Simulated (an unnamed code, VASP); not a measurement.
# SbAs (puckered sheet): VASP beside the unnamed code

```
As Sb
1.0
     3.93362    0.00000    0.00000
     0.00000    4.26607    0.00000
     0.00000    0.00000   18.83880
As Sb
2 2
Cartesian
  0.0000 0.1923 10.8388
  1.9668 2.3253 8.0000
  1.9668 1.9408 10.6088
  0.0000 4.0738 8.2300
```

Change from the starting cell: plane stretched by 0.97, PAW files.

Alike in both runs: task single point; functional PBEsol; k mesh 9 × 8 × 1; occupations fermi-dirac, width 0.05 eV; no spin polarisation.

```csv
,VASP,unnamed code
version,VASP 6.6.1,unnamed code
potentials or method,"VASP PAW PBE potentials, release 64 (As, Sb)","PAW with the unnamed code's default frozen-core files, scalar-relativistic"
plane-wave cutoff (eV),520,420
valence electrons in the cell,20,60
```

The unnamed code gave:

| Property | Result |
| --- | --- |
| rms of the force components (eV/Å) | 0.264 |

Task: What did VASP give for the same quantities?

Result: rms of the force components (eV/Å): 0.306.

The two sets of potentials don't hold the same shells in valence.

Caveats: the PAW data sets were made with another functional, which shifts forces and pressure a little (VASP).

Cost of the runs:

|  | VASP | unnamed code |
| --- | --- | --- |
| wall time | not given | 25 s |
| run on | 1 core | 2 threads |
| processor | AMD EPYC 7R43 (Zen 3) | Arm Neoverse V2 |
| launch command | `mpirun -np 1 vasp_std > vasp.out` | `dft run input.yaml --threads 2 --pin off --max-ram 5120MiB --backend cpu --events-out ev --progress --plain --runs-dir out` |

Each run was timed once on a host shared with other jobs, which can slow it. A time includes anything else that the run computed. The unnamed code was a development build.
